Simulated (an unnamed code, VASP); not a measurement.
**CdF2 (CdF2 (111), 3 units) in two plane-wave programs**

One calculation is typed for both programs; each brings its own data sets and cutoff. How far apart do they land? The structure shown is the end of the VASP relaxation below.

Method: plane waves, with VASP 6.6.1 beside it; single point at PBE and band structure at PBE, in the unnamed code.

### 1. Set-up

The cell holds 9 atoms: 6 F and 3 Cd. Cell: a = 3.811 Å, b = 3.811 Å, c = 25.780 Å, α = 90.0°, β = 90.0°, γ = 120.0°. It derives from CdF2 (fluorite CdF2). Vacuum lies along c.

### 2. VASP: relaxation, PBE

This run makes the geometry at which the two programs are then compared.

Lines of VASP's logs that name or quote its potential files are left out.

Contents of INCAR:

```
SYSTEM = CdF2
PREC = Normal
ENCUT = 400
EDIFF = 1E-05
NELM = 120
ISMEAR = 0
SIGMA = 0.05
LREAL = .FALSE.
ALGO = Fast
GGA = PE
NBANDS = 48
LORBIT = 11
LWAVE = .FALSE.
LCHARG = .FALSE.
KPAR = 4
IBRION = 2
NSW = 40
ISIF = 2
EDIFFG = -0.03
POTIM = 0.4
MAXMIX = 40
IDIPOL = 3
LDIPOL = .TRUE.
DIPOL = 0.5 0.5 0.5
```

Contents of POSCAR:

```
CdF2
1.0
    3.8113055500      0.0000000000      0.0000000000
   -1.9056527800      3.3006874300      0.0000000000
    0.0000000000      0.0000000000     25.7797948773
F Cd
6 3
Direct
    0.6666666700      0.3333333300      0.3491106133
    0.0000000000      0.0000000000      0.4094663680
    0.3333333300      0.6666666700      0.4698221227
    0.6666666700      0.3333333300      0.5301778773
    0.0000000000      0.0000000000      0.5905336320
    0.3333333300      0.6666666700      0.6508893867
    0.3333333300      0.6666666700      0.3792884906
    0.0000000000      0.0000000000      0.5000000000
    0.6666666700      0.3333333300      0.6207115094
```

Contents of KPOINTS:

```
Automatic mesh
0
Gamma
12 12 1
0 0 0
```

The projector-augmented-wave data sets are F and Cd (PBE family, release 64).

Command:

```console
> mpirun -np 4 vasp_std
```

Numbers of over 12 decimals in the logs are rounded to 6 here.

The log of the run:

```text
[banner, memory and clock lines left out]
running    4 mpi-ranks, on    1 nodes
 distrk:  each k-point on    1 cores,    4 groups
 distr:  one band on    1 cores,    1 groups

 POSCAR found type information on POSCAR F Cd
 POSCAR found :  2 types and       9 ions
 LDA part: xc-table for (Slater+PW92), standard interpolation
 POSCAR, INCAR and KPOINTS ok, starting setup
 FFT: planning ... GRIDC
 FFT: planning ... GRID_SOFT
 FFT: planning ... GRID
 WAVECAR not read
 entering main loop
       N       E                     dE             d eps       ncg     rms          rms(c)
DAV:   1     0.653902604603E+03    0.65390E+03   -0.34122E+04  2000   0.115E+03
DAV:   2     0.274253155053E+02   -0.62648E+03   -0.60416E+03  2248   0.350E+02
DAV:   3    -0.367431490550E+02   -0.64168E+02   -0.63693E+02  2088   0.115E+02
DAV:   4    -0.376627401294E+02   -0.91959E+00   -0.91903E+00  1944   0.151E+01
DAV:   5    -0.376735679806E+02   -0.10828E-01   -0.10827E-01  2144   0.146E+00    0.171E+01
RMM:   6    -0.324039269324E+02    0.52696E+01   -0.19219E+01  1824   0.180E+01    0.136E+01
RMM:   7    -0.323735276499E+02    0.30399E-01   -0.13348E+00  1824   0.497E+00    0.724E+00
RMM:   8    -0.322904174808E+02    0.83110E-01   -0.23333E-01  1824   0.257E+00    0.341E+00
RMM:   9    -0.322873502843E+02    0.30672E-02   -0.61443E-02  1824   0.161E+00    0.369E-01
RMM:  10    -0.322884890429E+02   -0.11388E-02   -0.25322E-02  1824   0.584E-01    0.388E-01
RMM:  11    -0.322893336174E+02   -0.84457E-03   -0.38452E-03  1824   0.350E-01    0.777E-02
RMM:  12    -0.322894710253E+02   -0.13741E-03   -0.97416E-04  1840   0.101E-01    0.462E-02
RMM:  13    -0.322895372388E+02   -0.66214E-04   -0.17411E-04  1783   0.585E-02    0.245E-02
RMM:  14    -0.322895880984E+02   -0.50860E-04   -0.49306E-05  1302   0.194E-02    0.125E-02
RMM:  15    -0.322897204462E+02   -0.13235E-03   -0.18234E-05  1170   0.196E-02    0.155E-02
RMM:  16    -0.322897306320E+02   -0.10186E-04   -0.47654E-06  1006   0.826E-03    0.812E-03
RMM:  17    -0.322897649097E+02   -0.34278E-04   -0.74806E-06  1084   0.131E-02    0.587E-03
RMM:  18    -0.322897718139E+02   -0.69042E-05   -0.18006E-06   968   0.629E-03
   1 F= -.32289772E+02 E0= -.32289772E+02  d E =-.322898E+02
[... from here on, the cycles between the ionic steps are left out ...]
   2 F= -.32299586E+02 E0= -.32299586E+02  d E =-.981453E-02
   3 F= -.32322070E+02 E0= -.32322070E+02  d E =-.322985E-01
   4 F= -.32339865E+02 E0= -.32339865E+02  d E =-.500927E-01
   5 F= -.32348748E+02 E0= -.32348748E+02  d E =-.888300E-02
   6 F= -.32368896E+02 E0= -.32368896E+02  d E =-.290316E-01
   7 F= -.32374616E+02 E0= -.32374616E+02  d E =-.347517E-01
   8 F= -.32377965E+02 E0= -.32377965E+02  d E =-.381009E-01
   9 F= -.32384788E+02 E0= -.32384788E+02  d E =-.682210E-02
  10 F= -.32395544E+02 E0= -.32395544E+02  d E =-.175790E-01
  11 F= -.32395952E+02 E0= -.32395952E+02  d E =-.179870E-01
  12 F= -.32395934E+02 E0= -.32395934E+02  d E =-.179682E-01
 curvature:  -2.89 expect dE=-0.123E-02 dE for cont linesearch -0.828E-04
 ZBRENT: accuracy reached
 trial: gam=-0.03969 g(F)=  0.426E-03 g(S)=  0.000E+00 ort = 0.571E-03 (trialstep = 0.175E+01)
 search vector abs. value=  0.398E-03
 bond charge predicted
       N       E                     dE             d eps       ncg     rms          rms(c)
DAV:   1    -0.323959534639E+02   -0.21770E-04   -0.43172E-01  1840   0.336E+00    0.102E-01
RMM:   2    -0.323961584632E+02   -0.20500E-03   -0.52590E-03  1824   0.379E-01    0.800E-02
RMM:   3    -0.323962204128E+02   -0.61950E-04   -0.50066E-04  1821   0.125E-01    0.407E-02
RMM:   4    -0.323962013228E+02    0.19090E-04   -0.85865E-05  1660   0.465E-02    0.215E-02
RMM:   5    -0.323962167501E+02   -0.15427E-04   -0.67036E-05  1494   0.366E-02    0.145E-02
RMM:   6    -0.323962196005E+02   -0.28504E-05   -0.61347E-06  1075   0.109E-02
  13 F= -.32396220E+02 E0= -.32396220E+02  d E =-.285995E-03
 trial-energy change:   -0.000286  1 .order   -0.000319   -0.000703    0.000065
 step:   1.5969(harm=  1.5969)  dis= 0.00349  next Energy=   -32.396255 (dE=-0.322E-03)
 reached required accuracy - stopping structural energy minimisation
```

Parts of OUTCAR (step 2):

```text
ion  position               nearest neighbor table
   1  0.667  0.333  0.349-   7 2.33   7 2.33   7 2.33
   2  0.000  0.000  0.409-   7 2.33   8 2.33   7 2.33   7 2.33
   3  0.333  0.667  0.470-   8 2.33   7 2.33   8 2.33   8 2.33
   4  0.667  0.333  0.530-   8 2.33   9 2.33   8 2.33   8 2.33
   5  0.000  0.000  0.591-   9 2.33   8 2.33   9 2.33   9 2.33
   6  0.333  0.667  0.651-   9 2.33   9 2.33   9 2.33
   7  0.333  0.667  0.379-   1 2.33   1 2.33   2 2.33   3 2.33   2 2.33   2 2.33   1 2.33
   8  0.000  0.000  0.500-   3 2.33   4 2.33   2 2.33   5 2.33   4 2.33   3 2.33   4 2.33   3 2.33

  LATTYP: Found a hexagonal cell.
 ALAT       =     3.8113055500
 C/A-ratio  =     6.7640325708

 Subroutine GETGRP returns: Found 12 space group operations
 (whereof 12 operations were pure point group operations)

The static configuration has the point symmetry D_3d.

 Found     19 irreducible k-points:

   k-points           NKPTS =     19   k-points in BZ     NKDIM =     19   number of bands    NBANDS=     48

   dimension x,y,z NGX =    20 NGY =   20 NGZ =  126
   dimension x,y,z NGXF=    40 NGYF=   40 NGZF=  252

   ENCUT  =  400.0 eV  29.40 Ry    5.42 a.u.   6.22  6.22 42.04*2*pi/ulx,y,z

   NELECT =      78.0000    total number of electrons

 k-points in reciprocal lattice and weights: Automatic mesh
   0.00000000  0.00000000  0.00000000       0.007
   0.08333333 -0.00000000  0.00000000       0.042
   0.16666667 -0.00000000  0.00000000       0.042
   0.25000000  0.00000000  0.00000000       0.042
   0.33333333 -0.00000000  0.00000000       0.042
   0.41666667 -0.00000000  0.00000000       0.042
   0.50000000  0.00000000  0.00000000       0.021
   0.08333333  0.08333333  0.00000000       0.042
   0.16666667  0.08333333  0.00000000       0.083
[...]
0.33333333  0.25000000  0.00000000       0.083
   0.33333333  0.33333333  0.00000000       0.014

 dipolmoment           0.000000      0.000000     -0.000000 electrons x Angstroem

 average (electrostatic) potential at core
       1 -82.0199       2 -82.4047       3 -82.3931       4 -82.3931       5 -82.4047
       6 -82.0199       7 -43.7827       8 -43.6247       9 -43.7827

 E-fermi :  -5.6327

 k-point     1 :       0.0000    0.0000    0.0000
  band No.  band energies     occupation
    ...
     35      -6.2389      2.00000
     36      -6.1113      2.00000
     37      -6.1110      2.00000
     38      -6.1024      2.00000
     39      -6.1022      2.00000
     40      -2.7066      0.00000
     41      -1.9269      0.00000
     42      -0.5066      0.00000
     43       1.8809      0.00000
     44       2.1068      0.00000
    ...

 k-point     2 :       0.0833   -0.0000    0.0000
  band No.  band energies     occupation
    ...
     35      -6.2312      2.00000
     36      -6.1351      2.00000
     37      -6.1231      2.00000
     38      -6.0982      2.00000
     39      -6.0884      2.00000
     40      -2.4910      0.00000
     41      -1.7692      0.00000
     42      -0.4030      0.00000
     43       1.9743      0.00000
     44       2.1931      0.00000
    ...

 k-point     3 :       0.1667   -0.0000    0.0000
  band No.  band energies     occupation
    ...
     35      -6.2128      2.00000
     36      -6.1917      2.00000
     37      -6.1554      2.00000
     38      -6.0666      2.00000
     39      -6.0484      2.00000
     40      -1.9278      0.00000
     41      -1.3359      0.00000
     42      -0.1071      0.00000
     43       2.2474      0.00000
     44       2.4464      0.00000
    ...

  Total       -9.0818627     -9.0818627     -7.1003055      0.0000000      0.0000000     -0.0000000
  in kB      -44.8670887    -44.8670888    -35.0776097      0.0000001      0.0000000     -0.0000000
  external PRESSURE =     -41.6039291 kB  Pullay stress =       0.0000000 kB

  energy-cutoff  :      400.00
  volume of cell :      324.31
      direct lattice vectors                 reciprocal lattice vectors
     3.811305550  0.000000000  0.000000000     0.262377284  0.151483596  0.000000000
    -1.905652780  3.300687430  0.000000000     0.000000000  0.302967191  0.000000000
     0.000000000  0.000000000 25.779794877     0.000000000  0.000000000  0.038790068

 POSITION                                       TOTAL-FORCE (eV/Angst)
 -----------------------------------------------------------------------------------
      1.90565      1.10023      8.78180         0.000000      0.000000     -0.002129
      0.00000      0.00000     10.45026        -0.000000      0.000000     -0.011444
     -0.00000      2.20046     12.06344        -0.000000      0.000000      0.004032
      1.90565      1.10023     13.71635         0.000000     -0.000000     -0.004032
      1.90565      3.30069     15.32953         0.000000     -0.000000      0.011444
     -0.00000      2.20046     16.99799        -0.000000      0.000000      0.002129
     -0.00000      2.20046      9.62479        -0.000000      0.000000      0.005308
      3.81131      0.00000     12.88990        -0.000000      0.000000      0.000000
      1.90565      1.10023     16.15500        -0.000000      0.000000     -0.005308
 -----------------------------------------------------------------------------------
    total drift:                               -0.000000      0.000000     -0.000000

  FREE ENERGIE OF THE ION-ELECTRON SYSTEM (eV)
  ---------------------------------------------------
  free  energy   TOTEN  =       -32.3962196005 eV

  energy  without entropy=      -32.3962196005  energy(sigma->0) =      -32.39621960

 reached required accuracy - stopping structural energy minimisation

 vacuum level on the upper side and lower side of the slab         2.407         2.407

 total charge
# of ion       s       p       d       tot
------------------------------------------
    1        1.772   4.327   0.000   6.099
    2        1.775   4.348   0.000   6.123
    3        1.774   4.351   0.000   6.125
    4        1.774   4.351   0.000   6.125
    5        1.775   4.348   0.000   6.123
    6        1.772   4.327   0.000   6.099
    7        0.227   0.169   9.665  10.061
    8        0.224   0.178   9.677  10.079
    9        0.227   0.169   9.665  10.061
--------------------------------------------------
tot         11.320  26.568  29.006  66.894

[... 3 further parts left out ...]
```

CONTCAR:

```
CdF2
   1.00000000000000
     3.8113055500000002    0.0000000000000000    0.0000000000000000
    -1.9056527800000000    3.3006874300000000    0.0000000000000000
     0.0000000000000000    0.0000000000000000   25.7797948772999987
  F               Cd
     6     3
Direct
     0.6666666699999979    0.3333333300000021    0.3406467426582334
     0.0000000000000000    0.0000000000000000    0.4053663451614680
     0.3333333300000021    0.6666666699999979    0.4679418212734832
     0.6666666699999979    0.3333333300000021    0.5320581787265167
     1.0000000000000000    1.0000000000000000    0.5946336548385319
     0.3333333300000021    0.6666666699999979    0.6593532573417666
     0.3333333300000021    0.6666666699999979    0.3733463824226554
     1.0000000000000000    0.0000000000000000    0.5000000000000000
     0.6666666699999979    0.3333333300000021    0.6266536175773447
```

The run keeps the 12 symmetry operations of its start, so it cannot find a distortion of lower symmetry.

### 3. The unnamed code: single point, PBE

The unnamed code runs on its default PAW (the set named soft_2) files.

The same cell, functional, mesh and smearing now go to the unnamed code, which takes its cutoff from its data sets.

Contents of input.yaml:

```yaml
crystal:
  lattice:
    - [3.81130555, 0.0, 0.0]
    - [-1.90565278, 3.30068743, 0.0]
    - [0.0, 0.0, 25.77979488]
  atoms:
    - { symbol: F, position: [0.66666667, 0.33333333, 0.34064674] }
    - { symbol: F, position: [0.0, 0.0, 0.40536635] }
    - { symbol: F, position: [0.33333333, 0.66666667, 0.46794182] }
    - { symbol: F, position: [0.66666667, 0.33333333, 0.53205818] }
    - { symbol: F, position: [0.0, 0.0, 0.59463365] }
    - { symbol: F, position: [0.33333333, 0.66666667, 0.65935326] }
    - { symbol: Cd, position: [0.33333333, 0.66666667, 0.37334638] }
    - { symbol: Cd, position: [0.0, 0.0, 0.5] }
    - { symbol: Cd, position: [0.66666667, 0.33333333, 0.62665362] }
hamiltonian:
  xc: pbe
  pseudopotentials: { kind: paw }
kpoints:
  mp_grid: { grid: [12, 12, 1] }
scf:
  occupations: { method: gaussian, width: 0.05 }
  n_extra_bands: 6
efield:
  axis: 3
  dipole_correction: true
  ramp_width: 0.04
output:
  forces: true
  eigenvalues: true
```

Command:

```console
> dft run input.yaml --threads 4 --pin off --max-ram 9216MiB --backend cpu --events-out ev --progress --plain --runs-dir out
```

The log of the run:

```text
scf.n_extra_bands = 6 over 51 filled bands (N_el = 102.0): the run solves 57 bands
Engine: dft, aarch64-unknown-linux-gnu
Pseudopotentials: kind: paw
Pseudopotential: F, paw, valence charge 7, recommended cutoff 420 eV (normal), F.paw
Pseudopotential: Cd, paw, valence charge 20, recommended cutoff 420 eV (normal), Cd.paw
Functional definition: PBE
  parameter kappa = 0.804
  parameter beta = 0.066725
  exchange = pbe_x(kappa = kappa, mu = beta*pi^2/3)
  correlation = pbe_c(beta = beta)
Crystal: 9 atoms, lattice volume = 324.308 Å³
Basis set: ecut = 420 eV, 6339 PW (Γ), exchange–correlation on 54×54×360 points (8 copies of the dense FFT grid, shifted against one another)
Bands: 57, of which v1, the nominal top of the filled ones, is band 51 counted from 1 (50 counted from 0)
Symmetry: 6 space group operations
k-points: 19 of 144 (time reversal used)
Non-local potential: F, projectors of the file, l = 0: 2, l = 1: 2, l = 2: 1
Non-local potential: Cd, projectors of the file, l = 0: 3, l = 1: 2, l = 2: 2, l = 3: 1
PAW form: soft (Blöchl's): semilocal exchange-correlation on the pseudo side does not see the compensation charge
PAW one-centre angular grid: F, 110 points (default); XC on 64 Gauss nodes
PAW one-centre angular grid: Cd, 590 points (default); XC on 64 Gauss nodes
Initial density: superposition of atomic densities (neutral atoms: chi_scale 0, normalization atom), corrected by the library's trained network
Initial wavefunctions: pseudopotential atomic-orbital guess
Functional: x = pbe(κ = 0.804, μ = 0.219515), c = pbe(β = 0.066725)
SCF iter   1: F=—  HF=-29616.085920 eV  |F-HF|=—  |Δ(HF+E_count)|=         —  Δρ=7.44e-4  dr2=2.15e-3  ethr=1.77e-3  p=0.000 e·Å  D=5.31e-15 V/Å  ΔV_dip=-0.00 eV  dr2_dipole=5.65e-9  V_vac-E_F(+/−)=6.62/6.62 eV  ⟨swp⟩=7.4  Hψ=4448  notcnv=0
efield: sawtooth ramp at fractional position 0.9800 (placed from the atoms, in the widest stretch of the axis that holds none; the zero of the levels goes with the place), width 0.0400; the density the first Hamiltonian is built on has a dipole p = 0.000 e·Å; the dipole correction subtracts the counter field D = 5.31e-15 V/Å, which shifts the + side's vacuum level by -0.00 eV against the − side's; the planar-averaged density in the ramp window peaks in size at 2.3e-6 e/Å³
preconditioner: auto → Resta (q_TF=auto, 2.250 Å⁻¹)  ε∞=2.9  [insulator: Δε(μ)=3.172 eV  Ē_g=13.151 eV  σ=0.050 eV  W_gap=1.00  n_scr=72 (ndim 8)  ℏωp=18.2 eV  f_vac=0.620  D(μ)=0.00/eV (n_scr^D=0)  ε∞_Penn≈2.9  vacuum switching on, ρ_ref=1.3e-2 e/Å³]
SCF iter   2: F=—  HF=-29616.085059 eV  |F-HF|=—  |Δ(HF+E_count)|=   8.60e-4  Δρ=5.25e-4  dr2=7.00e-4  ethr=2.10e-6  p=-0.000 e·Å  D=-1.42e-5 V/Å  ΔV_dip=0.00 eV  dr2_dipole=1.63e-9  V_vac-E_F(+/−)=6.70/6.70 eV  ⟨swp⟩=3.1  Hψ=2681  notcnv=0  defer=16
SCF iter   3: F=—  HF=-29616.085257 eV  |F-HF|=—  |Δ(HF+E_count)|=   1.98e-4  Δρ=2.32e-4  dr2=1.89e-4  ethr=6.87e-7  p=-0.000 e·Å  D=-6.48e-6 V/Å  ΔV_dip=0.00 eV  dr2_dipole=3.04e-10  V_vac-E_F(+/−)=6.75/6.75 eV  ⟨swp⟩=2.0  Hψ=1779  notcnv=0  defer=16
SCF iter   4: F=—  HF=-29616.085506 eV  |F-HF|=—  |Δ(HF+E_count)|=   2.49e-4  Δρ=6.01e-5  dr2=9.14e-6  ethr=1.85e-7  p=0.000 e·Å  D=1.93e-6 V/Å  ΔV_dip=-0.00 eV  dr2_dipole=4.28e-11  V_vac-E_F(+/−)=6.80/6.80 eV  ⟨swp⟩=2.6  Hψ=1492  notcnv=0  defer=16
SCF iter   5: F=—  HF=-29616.085344 eV  |F-HF|=—  |Δ(HF+E_count)|=   1.62e-4  Δρ=3.56e-5  dr2=2.68e-6  ethr=8.96e-9  p=-0.000 e·Å  D=-5.36e-7 V/Å  ΔV_dip=0.00 eV  dr2_dipole=3.99e-12  V_vac-E_F(+/−)=6.80/6.80 eV  ⟨swp⟩=2.0  Hψ=1817  notcnv=0  defer=21
SCF iter   6: F=—  HF=-29616.085344 eV  |F-HF|=—  |Δ(HF+E_count)|=   3.96e-8  Δρ=1.02e-5  dr2=2.78e-7  ethr=2.62e-9  p=-0.000 e·Å  D=-1.97e-7 V/Å  ΔV_dip=0.00 eV  dr2_dipole=6.24e-14  V_vac-E_F(+/−)=6.80/6.80 eV  ⟨swp⟩=2.0  Hψ=1802  notcnv=0  defer=21
SCF iter   7: F=-29616.085345 eV  HF=-29616.085345 eV  |F-HF|=1.49e-8  |Δ(HF+E_count)|=   1.36e-6  Δρ=4.60e-6  dr2=5.49e-8  ethr=9.80e-11  p=-0.000 e·Å  D=-4.88e-7 V/Å  ΔV_dip=0.00 eV  dr2_dipole=2.44e-12  V_vac-E_F(+/−)=6.80/6.80 eV  ⟨swp⟩=12.2  Hψ=4925  notcnv=0
SCF 1 converged in 7 iterations: F = -29616.085345 eV  dr2 = 5.49e-8
  greatest PAW one-centre occupation: 1.000 electrons in one spin orbital (limit 2), on the Cd atom at site 7 (counted from 0), in its partial waves of l = 1
SCF converged after 7 iterations
Free energy (F): -29616.085345 eV
Harris-Foulkes:  -29616.085345 eV  (|F-HF|=1.49e-8)
Internal energy: -29616.085345 eV  (E = F + TS)
E sigma→0 (E₀):  -29616.085345 eV
Fermi energy:    -1.456585 eV
Dipole field:    D = 0.000001 V/Å  (p = 0.000002 e·Å, saw-weighted, corrected)
Work function:   Φ+ = 6.8032 eV   Φ− = 6.8034 eV
Levels:          The Fermi level and band energies are counted from a zero that moves with the ramp; work functions are not
--- Per-component energies (eV) ---
  E_band       = -2400.835684
  E_kinetic    = 2748.125921
  E_local      = -141228.598412  (includes V_loc(G=0)·N_el)
  E_nonlocal   = 551.180462
  E_hartree    = 69415.619649
  E_xc         = -1003.379473
  E_vxc        = -1270.798936  (∫ρ·V_xc dr)
  E_paw        = -13462.142705  (= ΣΔE_a)
  E_vpaw       = -2031.998613  (= ΣTr[D̂ρ^β])
  E_aug_tail   = 0.012311  (compensation charges beyond the density's cutoff)
  E_efield     = 0.000000  (sawtooth field / dipole correction)
  E_vefield    = 0.000000  (∫n·V_field dr)
  E_ewald      = 53363.096903
  E_smearing   = -0.000000  (= −TS)
  E_closure    = 0.000000  (closes the sum)
  Σ components = -29616.085345   (vs F -29616.085345, Δ=0.00e0)
--- Forces (eV/Å), atoms counted from 1 ---
  atom   1  F     -0.00000000    -0.00000000     0.02198760
  atom   2  F      0.00000000     0.00000000    -0.01488563
  atom   3  F     -0.00000000    -0.00000000     0.00773218
  atom   4  F      0.00000000     0.00000000    -0.00773674
  atom   5  F     -0.00000000    -0.00000000     0.01488124
  atom   6  F      0.00000000     0.00000000    -0.02198901
  atom   7  Cd    -0.00000000    -0.00000000     0.02912062
  atom   8  Cd     0.00000000     0.00000000     0.00000442
  atom   9  Cd     0.00000000     0.00000000    -0.02911472
  max |Σ_I F_I| component: 4.01e-8 eV/Å
--- Band table (eV; the first three rows and the last of 19) ---
  k-point 0: bands = [... 47 lower, -3.2835, -3.2835, -3.2774, -3.2774, 0.1297, 0.9107, 2.3252, 4.7172, ... 2 higher]
  k-point 1: bands = [... 47 lower, -3.3114, -3.2987, -3.2726, -3.2641, 0.3438, 1.0670, 2.4280, 4.8105, ... 2 higher]
  k-point 2: bands = [... 47 lower, -3.3703, -3.3332, -3.2413, -3.2244, 0.9063, 1.4993, 2.7224, 5.0832, ... 2 higher]
  k-point 18: bands = [... 47 lower, -3.3065, -3.1752, -3.1624, -3.1624, 4.0100, 4.0100, 4.4604, 7.1635, ... 2 higher]
```

Wall time 9.5 s (4 threads of Arm Neoverse V1, shared host); peak memory 0.84 GiB.

Reading the cycles: dr2 is the Hartree energy of the density residual (eV), the measure of convergence; HF is the Harris–Foulkes estimate of the energy, which meets the free energy F at convergence.

### 4. Side by side

Known differences besides the PAW data sets themselves: the data sets hold 102 valence electrons in the unnamed code (default PAW (the set named soft_2) files) and 78 in VASP; the cutoff is 420 eV in the unnamed code and 400 eV in VASP (PREC = Normal); VASP leaves aspherical gradient terms in its spheres out (LASPH is not set), the unnamed code keeps them. Total energies have different zeros and are not compared.

Compared:

```csv
quantity,unnamed code,VASP,difference
gap on the k mesh (eV),3.173,3.163,+0.010
```

At this near-relaxed geometry the largest component of a force difference is 24 meV/Å.

(Continued in part 2 of 2.)

[Lines on the potential files, build, host, timing and source positions are cut from VASP's logs without a mark.]

[Logs are printed without paths, hosts, clocks, repeated set-up lines and the standing remarks that a program may print on its own settings, such as how far it seeks lower states.]

[Hosts, paths, dates, database ids (printed as entryN), source tags and the programs' standing remarks are cut or masked in the printed files.]
